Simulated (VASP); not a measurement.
Here is the system:

```yaml
crystal:
  lattice:
    - [3.86547, 0.00000, 0.00000]
    - [-1.93274, 3.34760, 0.00000]
    - [0.00000, 0.00000, 6.45281]
  atoms:
    - { symbol: Mn, position: [0.00000, 0.00000, 0.00000] }
    - { symbol: Br, position: [0.33333, 0.66667, 0.23338] }
    - { symbol: Br, position: [0.66667, 0.33333, 0.76662] }
```

The numbers are results of r2SCAN meta-GGA, VASP's PBE PAW potentials (set 64) (plane waves; VASP 6.6.1), not measurements. Settings: 400 eV cut-off, 7×7×4 Γ-centred mesh, tetrahedra with Blöchl corrections, potentials Mn_pv Br.

The run has a spin-polarised start. It ends ferromagnetic, with 5 μB per cell. Other spin orders were not tried in this run.

Problem. Give the spin-up energies of bands 6 to 18 at the high-symmetry points, in eV from the valence-band maximum.

Solution. 
```csv
band,Γ,M,K,A,L,H
6,-4.81,-4.94,-4.41,-4.32,-4.99,-4.27
7,-3.77,-3.88,-4.08,-3.76,-4.17,-4.18
8,-3.77,-3.65,-4.08,-3.76,-3.69,-4.18
9,-2.54,-3.53,-3.35,-2.54,-3.51,-3.31
10,-2.54,-2.76,-3.35,-2.54,-2.51,-3.31
11,-2.16,-2.49,-2.90,-2.33,-2.38,-3.13
12,-1.35,-2.49,-2.39,-2.01,-2.35,-2.39
13,-1.35,-2.35,-1.93,-1.41,-2.22,-2.04
14,-1.25,-2.15,-1.93,-1.41,-2.16,-2.04
15,-0.07,-0.37,-0.71,0.00,-0.30,-0.33
16,-0.07,-0.10,-0.71,0.00,-0.24,-0.33
17,3.62,4.76,5.13,4.79,4.52,5.74
18,5.41,6.17,8.38,5.41,5.91,7.15
```

Problem. Give the spin-down energies of bands 6 to 18 at the high-symmetry points, in eV from the valence-band maximum.

Solution. 
| band | Γ | M | K | A | L | H |
|---|---|---|---|---|---|---|
| 6 | -4.29 | -4.39 | -3.96 | -3.65 | -4.46 | -3.81 |
| 7 | -2.15 | -3.68 | -3.43 | -2.20 | -3.98 | -3.68 |
| 8 | -2.15 | -2.60 | -3.43 | -2.10 | -2.21 | -3.68 |
| 9 | -1.21 | -2.32 | -2.70 | -2.10 | -2.19 | -2.94 |
| 10 | -1.21 | -2.18 | -2.33 | -1.27 | -2.15 | -1.97 |
| 11 | -1.12 | -2.07 | -2.33 | -1.27 | -2.06 | -1.97 |
| 12 | 3.01 | 2.62 | 3.24 | 3.01 | 2.64 | 3.29 |
| 13 | 3.01 | 3.53 | 3.46 | 3.01 | 3.52 | 3.42 |
| 14 | 3.18 | 3.56 | 3.46 | 3.18 | 3.57 | 3.42 |
| 15 | 3.96 | 4.13 | 3.92 | 4.02 | 4.05 | 4.08 |
| 16 | 3.96 | 4.18 | 3.92 | 4.02 | 4.24 | 4.08 |
| 17 | 4.60 | 6.32 | 6.59 | 6.02 | 5.93 | 7.44 |
| 18 | 6.02 | 6.75 | 9.14 | 6.12 | 6.36 | 7.80 |

The gap is indirect, 2.62 eV, from the valence maximum at A to the conduction minimum at M.

The structure comes from a computed database's MnBr2 entry (P-3m1); how it stands against other phases isn't given here. It was relaxed first.
